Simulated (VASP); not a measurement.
# Ti7Si6N7 in VASP: further runs

The runs below take Ti7Si6N7 through single point, with PBE.

All numbers are computed with VASP 6.6.1; they aren't measurements. Logs are shortened: lines on timing, memory, paths and dates and some standing lists are left out, and cuts for length are marked.

**1. The cell of the first run**

The cell holds an amorphous packing of atoms, 20 atoms: a = 6.518 Å, b = 6.250 Å, c = 6.419 Å, α = 90.47°, β = 90.99°, γ = 82.45°.

**2. Single point, PBE**

File INCAR:

```
PREC = Accurate
ENCUT = 520
EDIFF = 1E-7
ISMEAR = -1
SIGMA = 0.2482
LREAL = Auto
LASPH = T
NELM = 100
ALGO = Normal
ISIF = 2
LWAVE = F
LCHARG = F
GGA = PE
ISYM = 0
NBANDS = 88
```

File KPOINTS:

```
Automatic mesh
0
Gamma
  1 1 1
  0.25 0.25 0.25
```

File POSCAR:

```
Ti7Si6N7
1.0
    6.5042800000      0.4199040000     -0.0552040000
    0.4199040000      6.2358210000     -0.0244010000
   -0.0552040000     -0.0244010000      6.4190480000
Si Ti N
6 7 7
Direct
    0.7766379555      0.0478750387     -0.0716136224
    0.9318584057      0.6214016337      0.6431059766
    0.5195987066      0.7564662799      0.0710581165
    0.0011152874      0.7545219634     -0.0117938581
    0.4818973168      0.1199689956      0.1466658331
    1.0171546248      0.0560752415      0.6392960912
    0.5634897721      0.4863643376      0.8444965150
    0.6634016479      0.9375984902      0.4751182364
    0.7289797931      0.4345580022      0.3266852422
    0.1668491205      0.3358527536      0.9360791323
    0.2733838592      0.6667706126      0.3776142120
    0.3094349708      0.8880213319      0.7482501543
    0.1614552017      0.1556651894      0.3277710899
    0.3885780454      0.4184927308      0.1570933421
    0.0376264313      0.4267827322      0.4669158191
    0.4111695648      0.9695514617      0.4631822709
    0.5767519224      0.6186954672      0.5659860779
    0.8966921715      0.2295571668      0.1080706078
    0.2037613717      0.6212443665      0.7813565854
    0.6060558580      0.2051649057      0.7366053247
```

Potentials or basis: VASP PAW PBE potentials, release 64 (Si, Ti_sv, N).

The run is started by

```
$ cat potpaw_PBE.64/Si/POTCAR potpaw_PBE.64/Ti_sv/POTCAR potpaw_PBE.64/N/POTCAR > POTCAR
$ mpirun -np 1 vasp_std > vasp.out
```

OUTCAR:

```text
PREC = Accurate
   ENCUT = 520
   EDIFF = 1E-7
   ISMEAR = -1
   LREAL = Auto
   LASPH = T
   NELM = 100
   ISIF = 2
   GGA = PE
   ISYM = 0

 ion  position               nearest neighbor table
   1  0.777  0.048  0.928-  20 1.84  18 1.85   4 2.22   5 2.39   6 2.46   3 2.80   7 2.95
   2  0.932  0.621  0.643-  15 1.74  19 1.97  17 2.36   4 2.42   8 2.68   9 2.74   6 2.84  11 2.87
                            10 2.88   7 2.97
   3  0.520  0.756  0.071-   7 2.21   5 2.30  14 2.45  12 2.55  11 2.67   1 2.80   9 2.80   8 3.01

   4  0.001  0.755  0.988-  19 1.99   1 2.22   2 2.42  10 2.72  12 2.77   6 2.95
   5  0.482  0.120  0.147-  14 1.89   3 2.30  16 2.32   1 2.39  13 2.39   8 2.60  10 2.66   9 2.92

   6  0.017  0.056  0.639-  12 2.16  13 2.35   1 2.46   8 2.71  10 2.82   2 2.84   4 2.95
   7  0.563  0.486  0.844-  20 1.87  17 1.98   3 2.21  12 2.89   1 2.95   2 2.97
   8  0.663  0.938  0.475-  16 1.63  17 2.23   5 2.60   2 2.68   6 2.71   3 3.01
   9  0.729  0.435  0.327-  17 2.10  18 2.11  15 2.18   2 2.74   3 2.80   5 2.92
  10  0.167  0.336  0.936-  19 2.09  14 2.12  18 2.27   5 2.66   4 2.72  13 2.77   6 2.82   2 2.88

  11  0.273  0.667  0.378-  14 2.16  16 2.26  17 2.29   3 2.67  12 2.76   2 2.87
  12  0.309  0.888  0.748-  19 1.90  16 2.05   6 2.16   3 2.55  11 2.76   4 2.77   7 2.89
  13  0.161  0.156  0.328-  15 1.99  16 2.06  18 2.21   6 2.35   5 2.39  10 2.77
  14  0.389  0.418  0.157-   5 1.89  10 2.12  11 2.16   3 2.45
  15  0.038  0.427  0.467-   2 1.74  13 1.99   9 2.18
  16  0.411  0.970  0.463-   8 1.63  12 2.05  13 2.06  11 2.26   5 2.32
  17  0.577  0.619  0.566-   7 1.98   9 2.10   8 2.23  11 2.29   2 2.36
  18  0.897  0.230  0.108-   1 1.85   9 2.11  13 2.21  10 2.27
  19  0.204  0.621  0.781-  12 1.90   2 1.97   4 1.99  10 2.09
  20  0.606  0.205  0.737-   1 1.84   7 1.87

IMPORTANT INFORMATION: All symmetrisations will be switched off!
NOSYMM: (Re-)initialisation of all symmetry stuff for point group C_1.

----------------------------------------------------------------------------------------

                                     Primitive cell

  volume of cell :     259.2000

  direct lattice vectors                    reciprocal lattice vectors
     6.504280000  0.419904000 -0.055204000     0.154426850 -0.010393661  0.001288566
     0.419904000  6.235821000 -0.024401000    -0.010393661  0.161065736  0.000522880
    -0.055204000 -0.024401000  6.419048000     0.001288566  0.000522880  0.155799410

  length of vectors
     6.518053787  6.249990266  6.419331750     0.154781590  0.161401589  0.155805616

  position of ions in fractional coordinates (direct lattice)
     0.776637956  0.047875039  0.928386378
     0.931858406  0.621401634  0.643105977
     0.519598707  0.756466280  0.071058116
     0.001115287  0.754521963  0.988206142
     0.481897317  0.119968996  0.146665833
     0.017154625  0.056075241  0.639296091
[... 12 lines left out ...]
     0.203761372  0.621244367  0.781356585
     0.606055858  0.205164906  0.736605325

  ion indices of the primitive-cell ions
   primitive index   ion index
                 1           1
                 2           2
                 3           3
                 4           4
                 5           5
                 6           6
[... 12 lines left out ...]
                19          19
                20          20

----------------------------------------------------------------------------------------

 KPOINTS: Automatic mesh

Automatic generation of k-mesh.
 Grid dimensions read from file:
 generate k-points for:    1    1    1

 Generating k-lattice:

  Cartesian coordinates                     Fractional coordinates (reciprocal lattice)
     0.154426850 -0.010393661  0.001288566     1.000000000  0.000000000 -0.000000000
    -0.010393661  0.161065736  0.000522880    -0.000000000  1.000000000  0.000000000
     0.001288566  0.000522880  0.155799410    -0.000000000  0.000000000  1.000000000

  Length of vectors
     0.154781590  0.161401589  0.155805616

  Shift w.r.t. Gamma in fractional coordinates (k-lattice)
     0.250000000  0.250000000  0.250000000

 Subroutine IBZKPT returns following result:
 ===========================================

 Found      1 irreducible k-points:

 Following reciprocal coordinates:
            Coordinates               Weight
  0.250000  0.250000  0.250000      2.000000
   k-points           NKPTS =      1   k-points in BZ     NKDIM =      1   number of bands    NBANDS=     88
   number of dos      NEDOS =    301   number of ions     NIONS =     20
   total plane-waves  NPLWV = 110592
   dimension x,y,z NGX =    48 NGY =   48 NGZ =   48
   dimension x,y,z NGXF=    96 NGYF=   96 NGZF=   96
   ions per type =               6   7   7
   NGX,Y,Z   is equivalent  to a cutoff of  12.24, 12.77, 12.43 a.u.
   NGXF,Y,Z  is equivalent  to a cutoff of  24.49, 25.54, 24.86 a.u.
 SYSTEM =  unknown system
   PREC   = accura    normal or accurate (medium, high low for compatibility)
   ISTART =      0    job   : 0-new  1-cont  2-samecut
   ICHARG =      2    charge: 1-file 2-atom 10-const
   ISPIN  =      1    spin polarized calculation?
   LNONCOLLINEAR =      F non collinear calculations
   LSORBIT =      F    spin-orbit coupling
   LASPH  =      T    aspherical Exc in radial PAW
   ENCUT  =  520.0 eV  38.22 Ry    6.18 a.u.  12.12 11.62 11.94*2*pi/ulx,y,z
   NELM   =    100;   NELMIN=  2; NELMDL= -5     # of ELM steps
   EDIFF  = 0.1E-06   stopping-criterion for ELM
   LREAL  =      T    real-space projection
   EDIFFG = 0.1E-05   stopping-criterion for IOM
   NSW    =      0    number of steps for IOM
   IBRION =     -1    ionic relax: 0-MD 1-quasi-New 2-CG
   NFREE  =      0    steps in history (QN), initial steepest desc. (CG)
   ISIF   =      2    stress and relaxation
   ISYM   =      0    0-nonsym 1-usesym 2-fastsym
   POTIM  = 0.5000    time-step for ionic-motion
   TEBEG  =    0.0;   TEEND  =   0.0 temperature during run
   PSTRESS=    0.0 pullay stress
   NELECT =     143.0000    total number of electrons
   NUPDOWN=      -1.0000    fix difference up-down
   EMIN   =  10.00;   EMAX   =-10.00  energy-range for DOS
   EFERMI =   0.00;   METHOD = LEGACY
   ISMEAR =    -1;   SIGMA  =   0.25  broadening in eV -4-tet -1-fermi 0-gaus
   EFERMI_NEDOS =   21; number of points for ismear=-14 and -15
   IALGO  =     38    algorithm
   IMIX   =      4    mixing-type and parameters
     AMIX     =   0.40;   BMIX     =  1.00
     AMIX_MAG =   1.60;   BMIX_MAG =  1.00
  volume/ion in A,a.u.               =      12.96        87.46
  Fermi-wavevector in a.u.,A,eV,Ry     =   1.342688  2.537313 24.528742  1.802812
  Thomas-Fermi vector in A             =   2.470822
   LORBIT       =      0    0 simple, 1 ext, 2 COOP (PROOUT), +10 PAW based schemes
   GGA     = PE    functional components
   LHFCALC =     F    Hartree Fock is set to
   AEXX    =    0.0000 exact exchange contribution
   IVDW    =     0    specifies the selected vdW correction
   LEPSILON=     F    determine dielectric tensor
   LRPA    =     F    only Hartree local field effects (RPA)
 non-spin polarized calculation
  energy-cutoff  :      520.00
  volume of cell :      259.20
 maximum number of plane-waves:      6986
 NGX is ok and might be reduce to    48
   NGX = 25   NGY = 23   NGZ = 23

 number of electron     143.0000006 magnetization

 Free energy of the ion-electron system (eV)
  ---------------------------------------------------
  ext. energy  EPLUGINS =         0.00000000
  ---------------------------------------------------
  free energy    TOTEN  =      -149.67106432 eV

  energy without entropy =     -147.14224772  energy(sigma->0) =     -148.40665602

 E-fermi :   8.4774     XC(G=0): -11.2929

 val. band max:        8.3933338284   @ k =   0.2500   0.2500   0.2500
 cond. band min:       8.5235682864   @ k =   0.2500   0.2500   0.2500
 fundamental gap:      0.1302344580
 Fermi energy:         8.4774359577

 k-point     1 :       0.2500    0.2500    0.2500
  band No.  band energies     occupation
      1     -49.1689      2.00000
      2     -49.1357      2.00000
      3     -48.8884      2.00000
      4     -48.7055      2.00000
      5     -48.5968      2.00000
      6     -48.5597      2.00000
[... 75 lines left out ...]
     82       9.8693      0.00731
     83       9.8956      0.00658
 [bands above 83 left out]

------------------------ aborting loop because EDIFF is reached ----------------------------------------

  FORCE on cell =-STRESS in cart. coord.  units (eV):
  Direction    XX          YY          ZZ          XY          YZ          ZX
  --------------------------------------------------------------------------------------
  -------------------------------------------------------------------------------------
  Total       11.3675649     11.0807177      7.7136008     -6.4542844      0.5963189     -5.1820612
  in kB       70.2656448     68.4925732     47.6796163    -39.8954794      3.6859899    -32.0315633
  external PRESSURE =      62.1459448 kB  Pullay stress =       0.0000000 kB

 VOLUME and BASIS-vectors are now :
 -----------------------------------------------------------------------------
  energy-cutoff  :      520.00
  volume of cell :      259.20
      direct lattice vectors                 reciprocal lattice vectors
     6.504280000  0.419904000 -0.055204000     0.154426850 -0.010393661  0.001288566
     0.419904000  6.235821000 -0.024401000    -0.010393661  0.161065736  0.000522880
    -0.055204000 -0.024401000  6.419048000     0.001288566  0.000522880  0.155799410

 POSITION                                       TOTAL-FORCE (eV/Angst)
 -----------------------------------------------------------------------------------
      5.02032      0.60200      5.91531        -0.226328      2.693643     -0.169731
      6.28650      4.25055      4.06152         0.126763      0.043690     -0.384062
      3.69334      4.93364      0.40898         1.164697      1.514553      3.077062
      0.26953      4.68142      6.32487         1.324242     -1.552062      1.566961
      3.17667      0.94688      0.91192         0.324560      1.322702     -0.650346
      0.09983      0.34128      4.10136        -4.163830      1.110602     -0.431468
[... 12 lines left out ...]
      1.54305      3.94046      4.98916         0.161854     -1.088796      0.833858
      3.98744      1.51588      4.68984         0.395273     -2.238834      0.069905
 -----------------------------------------------------------------------------------
    total drift:                                0.004892     -0.013758     -0.001409

  FREE ENERGIE OF THE ION-ELECTRON SYSTEM (eV)
  ---------------------------------------------------
  free  energy   TOTEN  =      -149.6710643190 eV

  energy  without entropy=     -147.1422477180  energy(sigma->0) =     -148.40665602
```

Wall time 56 s (1 thread of AMD EPYC 9R45 (Zen 5), shared host); peak memory 0.29 GiB.

Results:

```
Free energy   : -149.6711 eV
Pressure      : 6.2 GPa
Largest force : 8.891 eV/Å
```

Forces on the atoms (eV/Å):
```
Si  -0.226  2.694 -0.170
Si   0.127  0.044 -0.384
Si   1.165  1.515  3.077
Si   1.324 -1.552  1.567
Si   0.325  1.323 -0.650
Si  -4.164  1.111 -0.431
Ti   0.333 -1.858 -2.477
Ti   6.648 -0.685  0.685
Ti   0.092 -0.427 -1.287
Ti  -1.315  0.119  0.212
Ti   0.536 -1.172 -0.553
Ti   4.602  0.376  0.867
Ti  -1.698  0.872  0.221
N    0.165 -0.024 -0.092
N   -0.957  0.272 -0.644
N   -8.866  0.566 -0.358
N    0.502 -0.122 -0.057
N    0.849  0.278 -0.429
N    0.162 -1.089  0.834
N    0.395 -2.239  0.070
```

Caveat: the k points lie up to 1.01 Å⁻¹ apart.

[end of part 1 of 2]
